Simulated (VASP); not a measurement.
# Cr2B3 (Pmc2_1) in VASP: a series of runs

Runs on Cr2B3. Level: PBE. Tasks: single point.

Everything below comes from runs of VASP 6.6.1. Logs are shortened: lines on timing, memory, paths and dates and some standing lists are left out, and cuts for length are marked.

## Step 1: The cell of the first run

Symmetry: Pmc2_1, No. 26, orthorhombic system. The conventional cell has a = 3.587 Å, b = 7.203 Å, c = 3.913 Å, α = 90.00°, β = 90.00°, γ = 90.00°. Within 2.8 Å of Cr (site symmetry m) lie 6 B at 2.08 to 2.24 Å and 3 Cr at 2.35 to 2.37 Å. Cr (site symmetry m) has 6 B at 2.08 to 2.13 Å and 3 Cr at 2.28 to 2.37 Å within 2.8 Å. B (site symmetry m) has 3 B at 1.81 to 1.91 Å and 4 Cr at 2.08 to 2.24 Å within 2.4 Å. B (site symmetry m) has 3 B at 1.81 to 2.03 Å and 4 Cr at 2.08 to 2.24 Å within 2.4 Å. Within 2.5 Å of B (site symmetry m) lie 4 B at 1.91 to 1.96 Å and 4 Cr at 2.12 to 2.13 Å.

## Step 2: Single point, PBE

INCAR reads:

```
ALGO = Normal ; EDIFF = 1E-6
ENCUT = 500 ; GGA = PE
GGA_COMPAT = F ; ISIF = 2
ISMEAR = 0 ; LASPH = T
LCHARG = F ; LREAL = F
LWAVE = F ; NBANDS = 44
NELM = 120 ; PREC = Accurate
SIGMA = 0.1
```

KPOINTS reads:

```
k-points
0
Gamma
  10 6 10
```

POSCAR reads:

```
Cr2B3
1.0
    3.5871070399      0.0000000000      0.0000000000
    0.0000000000      7.2028755507      0.0000000000
    0.0000000000      0.0000000000      3.9127814850
Cr B
4 6
Direct
    0.0000000000      0.5909714781      0.4547192247
    0.0000000000      0.0817477739      0.0269313413
    0.0000000000      0.4090285219      0.9547192247
    0.0000000000      0.9182522261      0.5269313413
    0.5000000000      0.2277355192      0.0406232762
    0.5000000000      0.7722644808      0.5406232762
    0.5000000000      0.4627800264      0.2034797913
    0.5000000000      0.0056230139      0.7743133332
    0.5000000000      0.5372199736      0.7034797913
    0.5000000000      0.9943769861      0.2743133332
```

Potentials or basis: VASP PAW PBE potentials, release 64 (Cr_pv, B).

On the command line:

```console
> cat potpaw_PBE.64/Cr_pv/POTCAR potpaw_PBE.64/B/POTCAR > POTCAR
> mpirun -np 1 vasp_std > vasp.out
```

OUTCAR:

```text
EDIFF = 1E-6
   ENCUT = 500
   GGA = PE
   ISIF = 2
   ISMEAR = 0
   LASPH = T
   LREAL = F
   NELM = 120
   PREC = Accurate

 ion  position               nearest neighbor table
   1  0.000  0.591  0.455-   9 2.08   9 2.08   6 2.24   6 2.24   7 2.24   7 2.24   3 2.35   3 2.35
                             4 2.37
   2  0.000  0.082  0.027-   5 2.08   5 2.08   8 2.12   8 2.12  10 2.13  10 2.13   4 2.28   4 2.28
                             3 2.37
   3  0.000  0.409  0.955-   7 2.08   7 2.08   5 2.24   5 2.24   9 2.24   9 2.24   1 2.35   1 2.35
                             2 2.37
   4  0.000  0.918  0.527-   6 2.08   6 2.08  10 2.12  10 2.12   8 2.13   8 2.13   2 2.28   2 2.28
                             1 2.37
   5  0.500  0.228  0.041-   7 1.81   8 1.91  10 1.91   2 2.08   2 2.08   3 2.24   3 2.24
   6  0.500  0.772  0.541-   9 1.81  10 1.91   8 1.91   4 2.08   4 2.08   1 2.24   1 2.24
   7  0.500  0.463  0.203-   5 1.81   9 2.03   9 2.03   3 2.08   3 2.08   1 2.24   1 2.24
   8  0.500  0.006  0.774-   5 1.91   6 1.91  10 1.96  10 1.96   2 2.12   2 2.12   4 2.13   4 2.13

   9  0.500  0.537  0.703-   6 1.81   7 2.03   7 2.03   1 2.08   1 2.08   3 2.24   3 2.24
  10  0.500  0.994  0.274-   6 1.91   5 1.91   8 1.96   8 1.96   4 2.12   4 2.12   2 2.13   2 2.13

  LATTYP: Found a simple orthorhombic cell.
 ALAT       =     3.5871070399
 B/A-ratio  =     1.0907902779
 C/A-ratio  =     2.0079901354

  Lattice vectors:

 A1 = (  -3.5871070399,   0.0000000000,   0.0000000000)
 A2 = (   0.0000000000,   0.0000000000,   3.9127814850)
 A3 = (   0.0000000000,   7.2028755507,   0.0000000000)

Analysis of symmetry for initial positions (statically):
=====================================================================
 Subroutine PRICEL returns:
 Original cell was already a primitive cell.

 Routine SETGRP: Setting up the symmetry group for a
 simple orthorhombic supercell.

 Subroutine GETGRP returns: Found  4 space group operations
 (whereof  2 operations were pure point group operations)
 out of a pool of  8 trial point group operations.

The static configuration has the point symmetry C_1h.
 The point group associated with its full space group is C_2v.

Analysis of symmetry for dynamics (positions and initial velocities):
=====================================================================
 Subroutine PRICEL returns:
 Original cell was already a primitive cell.

 Routine SETGRP: Setting up the symmetry group for a
 simple orthorhombic supercell.

 Subroutine GETGRP returns: Found  4 space group operations
 (whereof  2 operations were pure point group operations)
 out of a pool of  8 trial point group operations.

The dynamic configuration has the point symmetry C_1h.
 The point group associated with its full space group is C_2v.

 Subroutine INISYM returns: Found  4 space group operations
 (whereof  2 operations are pure point group operations),
 and found     1 'primitive' translations

----------------------------------------------------------------------------------------

                                     Primitive cell

  volume of cell :     101.0964

  direct lattice vectors                    reciprocal lattice vectors
     3.587107040  0.000000000  0.000000000     0.278776181  0.000000000  0.000000000
     0.000000000  7.202875551  0.000000000     0.000000000  0.138833441  0.000000000
     0.000000000  0.000000000  3.912781485     0.000000000  0.000000000  0.255572667

  length of vectors
     3.587107040  7.202875551  3.912781485     0.278776181  0.138833441  0.255572667

  position of ions in fractional coordinates (direct lattice)
     0.000000000  0.590971478  0.454719225
     0.000000000  0.081747774  0.026931341
     0.000000000  0.409028522  0.954719225
     0.000000000  0.918252226  0.526931341
     0.500000000  0.227735519  0.040623276
     0.500000000  0.772264481  0.540623276
     0.500000000  0.462780026  0.203479791
     0.500000000  0.005623014  0.774313333
     0.500000000  0.537219974  0.703479791
     0.500000000  0.994376986  0.274313333

  ion indices of the primitive-cell ions
   primitive index   ion index
                 1           1
                 2           2
                 3           3
                 4           4
                 5           5
                 6           6
                 7           7
                 8           8
                 9           9
                10          10

----------------------------------------------------------------------------------------

 KPOINTS: k-points

Automatic generation of k-mesh.
 Grid dimensions read from file:
 generate k-points for:   10    6   10

 Generating k-lattice:

  Cartesian coordinates                     Fractional coordinates (reciprocal lattice)
     0.027877618  0.000000000  0.000000000     0.100000000  0.000000000  0.000000000
     0.000000000  0.023138907  0.000000000     0.000000000  0.166666667  0.000000000
     0.000000000  0.000000000  0.025557267     0.000000000  0.000000000  0.100000000

  Length of vectors
     0.027877618  0.023138907  0.025557267

  Shift w.r.t. Gamma in fractional coordinates (k-lattice)
     0.000000000  0.000000000  0.000000000

 Subroutine IBZKPT returns following result:
 ===========================================

 Found    144 irreducible k-points:

 Following reciprocal coordinates:
            Coordinates               Weight
  0.000000  0.000000  0.000000      1.000000
  0.100000  0.000000  0.000000      2.000000
  0.200000  0.000000  0.000000      2.000000
  0.300000  0.000000  0.000000      2.000000
  0.400000  0.000000  0.000000      2.000000
  0.500000  0.000000  0.000000      1.000000
[... 16 lines left out ...]
  0.400000  0.500000  0.000000      2.000000
  0.500000  0.500000  0.000000      1.000000
 [... further k-points ...]
   k-points           NKPTS =    144   k-points in BZ     NKDIM =    144   number of bands    NBANDS=     44
   number of dos      NEDOS =    301   number of ions     NIONS =     10
   total plane-waves  NPLWV =  45360
   dimension x,y,z NGX =    28 NGY =   54 NGZ =   30
   dimension x,y,z NGXF=    56 NGYF=  108 NGZF=   60
   ions per type =               4   6
   NGX,Y,Z   is equivalent  to a cutoff of  12.98, 12.46, 12.75 a.u.
   NGXF,Y,Z  is equivalent  to a cutoff of  25.95, 24.93, 25.49 a.u.
 SYSTEM =  unknown system
   PREC   = accura    normal or accurate (medium, high low for compatibility)
   ISTART =      0    job   : 0-new  1-cont  2-samecut
   ICHARG =      2    charge: 1-file 2-atom 10-const
   ISPIN  =      1    spin polarized calculation?
   LNONCOLLINEAR =      F non collinear calculations
   LSORBIT =      F    spin-orbit coupling
   LASPH  =      T    aspherical Exc in radial PAW
   ENCUT  =  500.0 eV  36.75 Ry    6.06 a.u.   6.54 13.13  7.13*2*pi/ulx,y,z
   NELM   =    120;   NELMIN=  2; NELMDL= -5     # of ELM steps
   EDIFF  = 0.1E-05   stopping-criterion for ELM
   LREAL  =      F    real-space projection
   EDIFFG = 0.1E-04   stopping-criterion for IOM
   NSW    =      0    number of steps for IOM
   IBRION =     -1    ionic relax: 0-MD 1-quasi-New 2-CG
   NFREE  =      0    steps in history (QN), initial steepest desc. (CG)
   ISIF   =      2    stress and relaxation
   ISYM   =      2    0-nonsym 1-usesym 2-fastsym
   POTIM  = 0.5000    time-step for ionic-motion
   TEBEG  =    0.0;   TEEND  =   0.0 temperature during run
   PSTRESS=    0.0 pullay stress
   NELECT =      66.0000    total number of electrons
   NUPDOWN=      -1.0000    fix difference up-down
   EMIN   =  10.00;   EMAX   =-10.00  energy-range for DOS
   EFERMI =   0.00;   METHOD = LEGACY
   ISMEAR =     0;   SIGMA  =   0.10  broadening in eV -4-tet -1-fermi 0-gaus
   EFERMI_NEDOS =   21; number of points for ismear=-14 and -15
   IALGO  =     38    algorithm
   IMIX   =      4    mixing-type and parameters
     AMIX     =   0.40;   BMIX     =  1.00
     AMIX_MAG =   1.60;   BMIX_MAG =  1.00
  volume/ion in A,a.u.               =      10.11        68.22
  Fermi-wavevector in a.u.,A,eV,Ry     =   1.420183  2.683756 27.441845  2.016919
  Thomas-Fermi vector in A             =   2.541125
   LORBIT       =      0    0 simple, 1 ext, 2 COOP (PROOUT), +10 PAW based schemes
   GGA     = PE    functional components
   LHFCALC =     F    Hartree Fock is set to
   AEXX    =    0.0000 exact exchange contribution
   IVDW    =     0    specifies the selected vdW correction
   LEPSILON=     F    determine dielectric tensor
   LRPA    =     F    only Hartree local field effects (RPA)
 non-spin polarized calculation
 Gauss-broadening in eV      SIGMA  =   0.10
  energy-cutoff  :      500.00
  volume of cell :      101.10
 maximum number of plane-waves:      2610
 NGX is ok and might be reduce to    28
   NGX = 13   NGY = 27   NGZ = 15

 number of electron      65.9999976 magnetization

 Free energy of the ion-electron system (eV)
  ---------------------------------------------------
  ext. energy  EPLUGINS =         0.00000000
  ---------------------------------------------------
  free energy    TOTEN  =       -75.89394984 eV

  energy without entropy =      -75.87461608  energy(sigma->0) =      -75.88428296

 E-fermi :   7.0888     XC(G=0): -11.8750

 val. band max:        7.0858483409   @ k =   0.5000   0.5000   0.4000
 cond. band min:       7.0954236350   @ k =   0.5000   0.3333   0.0000
 fundamental gap:      0.0095752941
 Fermi energy:         7.0887810657

 k-point     1 :       0.0000    0.0000    0.0000
  band No.  band energies     occupation
      1     -36.2097      2.00000
      2     -36.1705      2.00000
      3     -36.1393      2.00000
      4     -36.0835      2.00000
      5     -35.9587      2.00000
      6     -35.9283      2.00000
[... 36 lines left out ...]
     43       9.8825      0.00000
     44      10.8282      0.00000
[... 1040 lines left out ...]
      4     -36.0848      2.00000
      5     -35.9996      2.00000
      6     -35.9956      2.00000
[... 36 lines left out ...]
     43      10.3304      0.00000
     44      10.4950      0.00000

 [... further k-points ...]

------------------------ aborting loop because EDIFF is reached ----------------------------------------

  FORCE on cell =-STRESS in cart. coord.  units (eV):
  Direction    XX          YY          ZZ          XY          YZ          ZX
  --------------------------------------------------------------------------------------
  -------------------------------------------------------------------------------------
  Total        0.0594317     -0.1931059     -0.1398600      0.0000000      0.0000000      0.0000000
  in kB        0.9418740     -3.0603438     -2.2165034      0.0000000      0.0000000      0.0000000
  external PRESSURE =      -1.4449911 kB  Pullay stress =       0.0000000 kB

 VOLUME and BASIS-vectors are now :
 -----------------------------------------------------------------------------
  energy-cutoff  :      500.00
  volume of cell :      101.10
      direct lattice vectors                 reciprocal lattice vectors
     3.587107040  0.000000000  0.000000000     0.278776181  0.000000000  0.000000000
     0.000000000  7.202875551  0.000000000     0.000000000  0.138833441  0.000000000
     0.000000000  0.000000000  3.912781485     0.000000000  0.000000000  0.255572667

 POSITION                                       TOTAL-FORCE (eV/Angst)
 -----------------------------------------------------------------------------------
      0.00000      4.25669      1.77922         0.000000      0.010744     -0.006070
      0.00000      0.58882      0.10538         0.000000      0.010191     -0.002783
      0.00000      2.94618      3.73561         0.000000     -0.010744     -0.006070
      0.00000      6.61406      2.06177         0.000000     -0.010191     -0.002783
      1.79355      1.64035      0.15895         0.000000     -0.006358      0.001559
      1.79355      5.56252      2.11534         0.000000      0.006358      0.001559
      1.79355      3.33335      0.79617         0.000000     -0.008059      0.000231
      1.79355      0.04050      3.02972         0.000000      0.014552      0.007063
      1.79355      3.86953      2.75256         0.000000      0.008059      0.000231
      1.79355      7.16237      1.07333         0.000000     -0.014552      0.007063
 -----------------------------------------------------------------------------------
    total drift:                               -0.000000      0.000000     -0.000435

  FREE ENERGIE OF THE ION-ELECTRON SYSTEM (eV)
  ---------------------------------------------------
  free  energy   TOTEN  =       -75.8939498394 eV

  energy  without entropy=      -75.8746160814  energy(sigma->0) =      -75.88428296
```

It took 9.2 min on 1 thread of Intel Xeon Platinum 8488C (Sapphire Rapids), shared host; peak memory 0.52 GiB.

Results:

```
Free energy            : -75.8939 eV
Pressure               : -0.1 GPa
Largest force          : 0.016 eV/Å
Band gap on the k mesh : zero (bands 33 and 34 overlap by 1.59 eV)
```

Forces in eV/Å, atoms in the order of the input:
```
Cr   0.000  0.011 -0.006
Cr   0.000  0.010 -0.003
Cr   0.000 -0.011 -0.006
Cr   0.000 -0.010 -0.003
B    0.000 -0.006  0.002
B    0.000  0.006  0.002
B    0.000 -0.008  0.000
B    0.000  0.015  0.007
B    0.000  0.008  0.000
B    0.000 -0.015  0.007
```

Stress tensor (GPa, compression positive):
```
 0.09  0.00  0.00
 0.00 -0.31  0.00
 0.00  0.00 -0.22
```

Caveat: the run has no spin polarisation. Spin polarisation is off, so any magnetic state and its effect on volume and gap are missing.

[end of part 1 of 2]

The gap in the log of VASP goes by the Fermi energy; the results here count the filled bands.